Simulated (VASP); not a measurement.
A convergence study with VASP on Sn (diamond): one setting is varied, all else stays as given below, so the limit is that of these other settings.

```xyz
2
Lattice="0.0000 3.2445 3.2445 3.2445 0.0000 3.2445 3.2445 3.2445 0.0000" Properties=species:S:1:pos:R:3 pbc="T T T"
Sn     0.0000     0.0000     0.0000
Sn     1.6222     1.6222     1.6222
```

All values below come from LDA (Ceperley-Alder, Perdew-Zunger), VASP's LDA PAW potentials (set 64) (plane waves; VASP). The tightest run used: 550 eV cut-off, 16×16×16 Γ-centred mesh, Gaussian smearing of 0.050 eV, potentials Sn_d.

Problem. The settings run are 1×1×1 mesh; 2×2×2 mesh; 3×3×3 mesh; 4×4×4 mesh; 5×5×5 mesh; 7×7×7 mesh; 8×8×8 mesh; 9×9×9 mesh; 10×10×10 mesh; 11×11×11 mesh; 12×12×12 mesh; 13×13×13 mesh; 14×14×14 mesh; 15×15×15 mesh; 16×16×16 mesh. From which on does the stress (every component) stay within 0.5 GPa of the tightest run?

Solution. From 5×5×5 mesh on: it is off by 0.22 there and by no more than 0.5 in any finer run, while 4×4×4 mesh is off by 0.67.
```json
[
 {"setting": "1×1×1 mesh", "E (eV/atom)": "3.3300", "pressure (GPa)": "58.21", "irreducible k-points": "1", "difference judged (GPa)": "58.53"},
 {"setting": "2×2×2 mesh", "E (eV/atom)": "-3.3842", "pressure (GPa)": "8.71", "irreducible k-points": "3", "difference judged (GPa)": "9.03"},
 {"setting": "3×3×3 mesh", "E (eV/atom)": "-4.1695", "pressure (GPa)": "1.80", "irreducible k-points": "4", "difference judged (GPa)": "2.12"},
 {"setting": "4×4×4 mesh", "E (eV/atom)": "-4.3717", "pressure (GPa)": "0.34", "irreducible k-points": "8", "difference judged (GPa)": "0.67"},
 {"setting": "5×5×5 mesh", "E (eV/atom)": "-4.4302", "pressure (GPa)": "-0.10", "irreducible k-points": "10", "difference judged (GPa)": "0.22"},
 {"setting": "7×7×7 mesh", "E (eV/atom)": "-4.4620", "pressure (GPa)": "-0.32", "irreducible k-points": "20", "difference judged (GPa)": "0.00"},
 {"setting": "8×8×8 mesh", "E (eV/atom)": "-4.4664", "pressure (GPa)": "-0.34", "irreducible k-points": "29", "difference judged (GPa)": "0.02"},
 {"setting": "9×9×9 mesh", "E (eV/atom)": "-4.4684", "pressure (GPa)": "-0.33", "irreducible k-points": "35", "difference judged (GPa)": "0.01"},
 {"setting": "10×10×10 mesh", "E (eV/atom)": "-4.4696", "pressure (GPa)": "-0.32", "irreducible k-points": "47", "difference judged (GPa)": "0.00"},
 {"setting": "11×11×11 mesh", "E (eV/atom)": "-4.4703", "pressure (GPa)": "-0.31", "irreducible k-points": "56", "difference judged (GPa)": "0.01"},
 {"setting": "12×12×12 mesh", "E (eV/atom)": "-4.4707", "pressure (GPa)": "-0.31", "irreducible k-points": "72", "difference judged (GPa)": "0.01"},
 {"setting": "13×13×13 mesh", "E (eV/atom)": "-4.4710", "pressure (GPa)": "-0.31", "irreducible k-points": "84", "difference judged (GPa)": "0.01"},
 {"setting": "14×14×14 mesh", "E (eV/atom)": "-4.4712", "pressure (GPa)": "-0.32", "irreducible k-points": "104", "difference judged (GPa)": "0.01"},
 {"setting": "15×15×15 mesh", "E (eV/atom)": "-4.4713", "pressure (GPa)": "-0.32", "irreducible k-points": "120", "difference judged (GPa)": "0.00"},
 {"setting": "16×16×16 mesh", "E (eV/atom)": "-4.4713", "pressure (GPa)": "-0.32", "irreducible k-points": "145", "difference judged (GPa)": "0.00"}
]
```

Left out are rungs that failed or repeat a setting and relaxations that didn't move; long series are thinned to 24 rows.

The compound is Sn in the diamond structure, grey tin, stable below 13 °C. The cell was not relaxed at this level.
